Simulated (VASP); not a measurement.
# Sr2SeO (P4/mmm) in VASP: relaxation of cell and atoms with r2SCAN

Aim: the relaxation of cell and atoms of Sr2SeO with r2SCAN.

Program: VASP 6.6.1. These are calculated values, not measurements. Logs are shortened: lines on timing, memory, paths and dates and some standing lists are left out, and cuts for length are marked.

## 1. The cell of the first run

Symmetry: P4/mmm, No. 123, tetragonal system. Conventional cell: a = 4.151 Å, b = 4.151 Å, c = 5.880 Å, α = 90.00°, β = 90.00°, γ = 90.00°. O (site symmetry 4/mmm) has 6 Sr at 2.93 to 2.94 Å within 3.9 Å. Sr (site symmetry 4/mmm) has 4 Se at 2.93 Å and 2 O at 2.94 Å within 3.9 Å. Sr (site symmetry 4/mmm) has 4 O at 2.93 Å and 2 Se at 2.94 Å within 3.9 Å. Within 3.9 Å of Se (site symmetry 4/mmm) lie 6 Sr at 2.93 to 2.94 Å.

## 2. Relaxation of cell and atoms, r2SCAN

POSCAR reads:

```
Sr2SeO
1.0
    4.1505593635      0.0000000000      0.0000000000
    0.0000000000      4.1505593635      0.0000000000
    0.0000000000      0.0000000000      5.8795394215
O Sr Se
1 2 1
Direct
    0.0000000000      0.0000000000      0.0000000000
    0.0000000000      0.0000000000      0.5000000000
    0.5000000000      0.5000000000      0.0000000000
    0.5000000000      0.5000000000      0.5000000000
```

INCAR.step1 reads:

```
SYSTEM = Sr2SeO
ALGO = Normal
EDIFF = 1E-4
ENCUT = 600
GGA = PE
ISMEAR = -1
LASPH = .TRUE.
LCHARG = .FALSE.
LREAL = .FALSE.
LWAVE = .TRUE.
NELM = 100
PREC = Accurate
SIGMA = 0.02
```

INCAR.step2 reads:

```
SYSTEM = Sr2SeO
ALGO = Normal
EDIFF = 1E-6
EDIFFG = -0.005
ENCUT = 600
IBRION = 2
ISIF = 3
ISMEAR = -1
ISTART = 1
LASPH = .TRUE.
LCHARG = .FALSE.
LMIXTAU = .TRUE.
LREAL = .FALSE.
LWAVE = .FALSE.
METAGGA = R2SCAN
NELM = 100
NSW = 80
PREC = Accurate
SIGMA = 0.02
```

KPOINTS reads:

```
k-points
0
G
  6 6 4
  0 0 0
```

Potentials or basis: VASP PAW PBE potentials, release 64 (O, Sr_sv, Se).

On the command line:

```bash
cat potpaw_PBE.64/O/POTCAR potpaw_PBE.64/Sr_sv/POTCAR potpaw_PBE.64/Se/POTCAR > POTCAR
cp INCAR.step1 INCAR
mpirun -np 1 vasp_std > vasp.out
cp INCAR.step2 INCAR
mpirun -np 1 vasp_std > vasp.out
```

OUTCAR:

```text
SYSTEM = Sr2SeO
   EDIFF = 1E-6
   EDIFFG = -0.005
   ENCUT = 600
   IBRION = 2
   ISIF = 3
   ISMEAR = -1
   ISTART = 1
   LASPH = .TRUE.
   LREAL = .FALSE.
   METAGGA = R2SCAN
   NELM = 100
   NSW = 80
   PREC = Accurate

 ion  position               nearest neighbor table
   1  0.000  0.000  0.000-   3 2.93   3 2.93   3 2.93   3 2.93   2 2.94   2 2.94
   2  0.000  0.000  0.500-   4 2.93   4 2.93   4 2.93   4 2.93   1 2.94   1 2.94   3 4.15   3 4.15
                             3 4.15   3 4.15   3 4.15   3 4.15   3 4.15   3 4.15
   3  0.500  0.500  0.000-   1 2.93   1 2.93   1 2.93   1 2.93   4 2.94   4 2.94   2 4.15   2 4.15
                             2 4.15   2 4.15   2 4.15   2 4.15   2 4.15   2 4.15
   4  0.500  0.500  0.500-   2 2.93   2 2.93   2 2.93   2 2.93   3 2.94   3 2.94

  LATTYP: Found a simple tetragonal cell.
 ALAT       =     4.1505593635
 C/A-ratio  =     1.4165655534

  Lattice vectors:

 A1 = (   4.1505593635,   0.0000000000,   0.0000000000)
 A2 = (   0.0000000000,   4.1505593635,   0.0000000000)
 A3 = (   0.0000000000,   0.0000000000,   5.8795394215)

Analysis of symmetry for initial positions (statically):
=====================================================================
 Subroutine PRICEL returns:
 Original cell was already a primitive cell.

 Routine SETGRP: Setting up the symmetry group for a
 simple tetragonal supercell.

 Subroutine GETGRP returns: Found 16 space group operations
 (whereof 16 operations were pure point group operations)
 out of a pool of 16 trial point group operations.

The static configuration has the point symmetry D_4h.

Analysis of symmetry for dynamics (positions and initial velocities):
=====================================================================
 Subroutine PRICEL returns:
 Original cell was already a primitive cell.

 Routine SETGRP: Setting up the symmetry group for a
 simple tetragonal supercell.

 Subroutine GETGRP returns: Found 16 space group operations
 (whereof 16 operations were pure point group operations)
 out of a pool of 16 trial point group operations.

The dynamic configuration has the point symmetry D_4h.

 Subroutine INISYM returns: Found 16 space group operations
 (whereof 16 operations are pure point group operations),
 and found     1 'primitive' translations

----------------------------------------------------------------------------------------

                                     Primitive cell

  volume of cell :     101.2877

  direct lattice vectors                    reciprocal lattice vectors
     4.150559364  0.000000000  0.000000000     0.240931381  0.000000000  0.000000000
     0.000000000  4.150559364  0.000000000     0.000000000  0.240931381  0.000000000
     0.000000000  0.000000000  5.879539421     0.000000000  0.000000000  0.170081350

  length of vectors
     4.150559364  4.150559364  5.879539421     0.240931381  0.240931381  0.170081350

  position of ions in fractional coordinates (direct lattice)
     0.000000000  0.000000000  0.000000000
     0.000000000  0.000000000  0.500000000
     0.500000000  0.500000000  0.000000000
     0.500000000  0.500000000  0.500000000

  ion indices of the primitive-cell ions
   primitive index   ion index
                 1           1
                 2           2
                 3           3
                 4           4

----------------------------------------------------------------------------------------

 KPOINTS: k-points

Automatic generation of k-mesh.
 Grid dimensions read from file:
 generate k-points for:    6    6    4

 Generating k-lattice:

  Cartesian coordinates                     Fractional coordinates (reciprocal lattice)
     0.040155230  0.000000000  0.000000000     0.166666667  0.000000000  0.000000000
     0.000000000  0.040155230  0.000000000     0.000000000  0.166666667  0.000000000
     0.000000000  0.000000000  0.042520337     0.000000000  0.000000000  0.250000000

  Length of vectors
     0.040155230  0.040155230  0.042520337

  Shift w.r.t. Gamma in fractional coordinates (k-lattice)
     0.000000000  0.000000000  0.000000000

 Subroutine IBZKPT returns following result:
 ===========================================

 Found     30 irreducible k-points:

 Following reciprocal coordinates:
            Coordinates               Weight
  0.000000  0.000000  0.000000      1.000000
  0.166667  0.000000  0.000000      4.000000
  0.333333  0.000000  0.000000      4.000000
  0.500000  0.000000  0.000000      2.000000
  0.166667  0.166667  0.000000      4.000000
  0.333333  0.166667  0.000000      8.000000
[... 16 lines left out ...]
  0.333333  0.000000  0.500000      4.000000
  0.500000  0.000000  0.500000      2.000000
 [... further k-points ...]
   k-points           NKPTS =     30   k-points in BZ     NKDIM =     30   number of bands    NBANDS=     20
   number of dos      NEDOS =    301   number of ions     NIONS =      4
   total plane-waves  NPLWV =  62208
   dimension x,y,z NGX =    36 NGY =   36 NGZ =   48
   dimension x,y,z NGXF=    72 NGYF=   72 NGZF=   96
   ions per type =               1   2   1
   NGX,Y,Z   is equivalent  to a cutoff of  14.42, 14.42, 13.57 a.u.
   NGXF,Y,Z  is equivalent  to a cutoff of  28.84, 28.84, 27.14 a.u.
 SYSTEM =  Sr2SeO
   PREC   = accura    normal or accurate (medium, high low for compatibility)
   ISTART =      1    job   : 0-new  1-cont  2-samecut
   ICHARG =      0    charge: 1-file 2-atom 10-const
   ISPIN  =      1    spin polarized calculation?
   LNONCOLLINEAR =      F non collinear calculations
   LSORBIT =      F    spin-orbit coupling
   LASPH  =      T    aspherical Exc in radial PAW
   ENCUT  =  600.0 eV  44.10 Ry    6.64 a.u.   8.29  8.29 11.74*2*pi/ulx,y,z
   NELM   =    100;   NELMIN=  2; NELMDL=  0     # of ELM steps
   EDIFF  = 0.1E-05   stopping-criterion for ELM
   LREAL  =      F    real-space projection
   EDIFFG = -.5E-02   stopping-criterion for IOM
   NSW    =     80    number of steps for IOM
   IBRION =      2    ionic relax: 0-MD 1-quasi-New 2-CG
   NFREE  =      1    steps in history (QN), initial steepest desc. (CG)
   ISIF   =      3    stress and relaxation
   ISYM   =      2    0-nonsym 1-usesym 2-fastsym
   POTIM  = 0.5000    time-step for ionic-motion
   TEBEG  =    0.0;   TEEND  =   0.0 temperature during run
   PSTRESS=    0.0 pullay stress
   NELECT =      32.0000    total number of electrons
   NUPDOWN=      -1.0000    fix difference up-down
   EMIN   =  10.00;   EMAX   =-10.00  energy-range for DOS
   EFERMI =   0.00;   METHOD = LEGACY
   ISMEAR =    -1;   SIGMA  =   0.02  broadening in eV -4-tet -1-fermi 0-gaus
   EFERMI_NEDOS =   21; number of points for ismear=-14 and -15
   IALGO  =     38    algorithm
   IMIX   =      4    mixing-type and parameters
     AMIX     =   0.40;   BMIX     =  1.00
     AMIX_MAG =   1.60;   BMIX_MAG =  1.00
  volume/ion in A,a.u.               =      25.32       170.88
  Fermi-wavevector in a.u.,A,eV,Ry     =   1.114994  2.107034 16.914929  1.243212
  Thomas-Fermi vector in A             =   2.251595
   LORBIT       =      0    0 simple, 1 ext, 2 COOP (PROOUT), +10 PAW based schemes
   METAGGA = R2SCAN    functional components
   LHFCALC =     F    Hartree Fock is set to
   AEXX    =    0.0000 exact exchange contribution
   IVDW    =     0    specifies the selected vdW correction
   LEPSILON=     F    determine dielectric tensor
   LRPA    =     F    only Hartree local field effects (RPA)
 conjugate gradient relaxation of ions
 non-spin polarized calculation
  energy-cutoff  :      600.00
  volume of cell :      101.29
 maximum number of plane-waves:      3416
 NGX is ok and might be reduce to    36
   NGX = 17   NGY = 17   NGZ = 23

--------------------------------------- Ionic step        1  -------------------------------------------

 number of electron      32.0000000 magnetization

 Free energy of the ion-electron system (eV)
  ---------------------------------------------------
  ext. energy  EPLUGINS =         0.00000000
  ---------------------------------------------------
  free energy    TOTEN  =       -59.71807975 eV

  energy without entropy =      -59.71807975  energy(sigma->0) =      -59.71807975

------------------------ aborting loop because EDIFF is reached ----------------------------------------

  FORCE on cell =-STRESS in cart. coord.  units (eV):
  Direction    XX          YY          ZZ          XY          YZ          ZX
  --------------------------------------------------------------------------------------
  -------------------------------------------------------------------------------------
  Total       -0.3895597     -0.3895597     -0.4129036      0.0000000      0.0000000     -0.0000000
  in kB       -6.1620904     -6.1620904     -6.5313463      0.0000000      0.0000000     -0.0000000
  external PRESSURE =      -6.2851757 kB  Pullay stress =       0.0000000 kB

 VOLUME and BASIS-vectors are now :
 -----------------------------------------------------------------------------
  energy-cutoff  :      600.00
  volume of cell :      101.29
      direct lattice vectors                 reciprocal lattice vectors
     4.150559364  0.000000000  0.000000000     0.240931381  0.000000000  0.000000000
     0.000000000  4.150559364  0.000000000     0.000000000  0.240931381  0.000000000
     0.000000000  0.000000000  5.879539421     0.000000000  0.000000000  0.170081350
[... 39 lines left out ...]
 POSITION                                       TOTAL-FORCE (eV/Angst)
 -----------------------------------------------------------------------------------
      0.00000      0.00000      0.00000        -0.000000      0.000000      0.000000
      0.00000      0.00000      2.92513         0.000000      0.000000      0.000000
      2.06553      2.06553     -0.00000        -0.000000      0.000000      0.000000
      2.06553      2.06553      2.92513         0.000000      0.000000      0.000000
 -----------------------------------------------------------------------------------
    total drift:                                0.000000      0.000000      0.000000

  FREE ENERGIE OF THE ION-ELECTRON SYSTEM (eV)
  ---------------------------------------------------
  free  energy   TOTEN  =       -59.7202494604 eV

  energy  without entropy=      -59.7202494604  energy(sigma->0) =      -59.72024946

--------------------------------------- Ionic step        3  -------------------------------------------

 number of electron      31.9999999 magnetization

 Free energy of the ion-electron system (eV)
  ---------------------------------------------------
  ext. energy  EPLUGINS =         0.00000000
  ---------------------------------------------------
  free energy    TOTEN  =       -59.72039215 eV

  energy without entropy =      -59.72039215  energy(sigma->0) =      -59.72039215

 E-fermi :   1.9180     XC(G=0):  -9.4313

 val. band max:        1.4170342671   @ k =   0.0000   0.0000   0.0000
 cond. band min:       3.8102435304   @ k =   0.0000   0.0000   0.0000
 fundamental gap:      2.3932092632
 Fermi energy:         1.9180081038

 k-point     1 :       0.0000    0.0000    0.0000
  band No.  band energies     occupation
      1     -33.6023      2.00000
      2     -33.5267      2.00000
      3     -15.2503      2.00000
      4     -15.0364      2.00000
      5     -15.0364      2.00000
      6     -14.8578      2.00000
[... 12 lines left out ...]
     19       6.2323      0.00000
     20       6.2323      0.00000
[... 507 lines left out ...]
 k-point    24 :       0.5000    0.0000    0.5000
  band No.  band energies     occupation
      1     -33.5901      2.00000
      2     -33.5199      2.00000
      3     -15.6408      2.00000
      4     -15.4742      2.00000
      5     -15.0152      2.00000
      6     -14.9642      2.00000
[... 12 lines left out ...]
     19       7.6547      0.00000
     20       7.7398      0.00000

 [... further k-points ...]

------------------------ aborting loop because EDIFF is reached ----------------------------------------

  FORCE on cell =-STRESS in cart. coord.  units (eV):
  Direction    XX          YY          ZZ          XY          YZ          ZX
  --------------------------------------------------------------------------------------
  -------------------------------------------------------------------------------------
  Total       -0.0081986     -0.0081986     -0.0159905      0.0000000      0.0000000      0.0000000
  in kB       -0.1311861     -0.1311861     -0.2558653      0.0000000      0.0000000      0.0000000
  external PRESSURE =      -0.1727458 kB  Pullay stress =       0.0000000 kB

 VOLUME and BASIS-vectors are now :
 -----------------------------------------------------------------------------
  energy-cutoff  :      600.00
  volume of cell :      100.13
      direct lattice vectors                 reciprocal lattice vectors
     4.134989550  0.000000000 -0.000000000     0.241838580  0.000000000 -0.000000000
     0.000000000  4.134989550  0.000000000     0.000000000  0.241838580  0.000000000
     0.000000000  0.000000000  5.856162101     0.000000000  0.000000000  0.170760300

 POSITION                                       TOTAL-FORCE (eV/Angst)
 -----------------------------------------------------------------------------------
      0.00000      0.00000      0.00000        -0.000000      0.000000      0.000000
      0.00000      0.00000      2.92808         0.000000      0.000000      0.000000
      2.06749      2.06749     -0.00000        -0.000000      0.000000      0.000000
      2.06749      2.06749      2.92808         0.000000      0.000000      0.000000
 -----------------------------------------------------------------------------------
    total drift:                                0.000000      0.000000      0.000000

  FREE ENERGIE OF THE ION-ELECTRON SYSTEM (eV)
  ---------------------------------------------------
  free  energy   TOTEN  =       -59.7203921479 eV

  energy  without entropy=      -59.7203921479  energy(sigma->0) =      -59.72039215

 reached required accuracy - stopping structural energy minimisation
```

Run time: 4.3 min. Hardware: 1 thread of Intel Xeon 6975P-C (Granite Rapids), shared host; peak memory 0.32 GiB.

Results:

```
Free energy                           : -59.7204 eV
Relaxed volume                        : 25.03 Å³/atom
Relaxed cell                          : a = 4.135 Å, b = 4.135 Å, c = 5.856 Å, α = 90.00°, β = 90.00°, γ = 90.00°
Space group after relaxing (to 0.1 Å) : P4/mmm (No. 123)
Energy gained by relaxing             : 0.6 meV/atom
Ionic steps                           : 3
Pressure after relaxing               : 0.0 GPa
Band gap on the k mesh                : 2.39 eV
```

Step by step:
```csv
step,energy change (eV),largest force (eV/Å),pressure (GPa),volume (Å³)
1,0.0000,0.0000,-0.63,101.29
2,-0.0022,0.0000,0.17,99.84
3,-0.0023,0.0000,-0.02,100.13
```

Final structure:
```
O Sr Se
1.0
     4.13499    0.00000    0.00000
     0.00000    4.13499    0.00000
     0.00000    0.00000    5.85616
O Sr Se
1 2 1
Direct
  0.00000 0.00000 0.00000
  0.00000 0.00000 0.50000
  0.50000 0.50000 0.00000
  0.50000 0.50000 0.50000
```

Caveat: the PAW data sets were made with another functional, which shifts forces and pressure a little. A k mesh can miss the band edges.
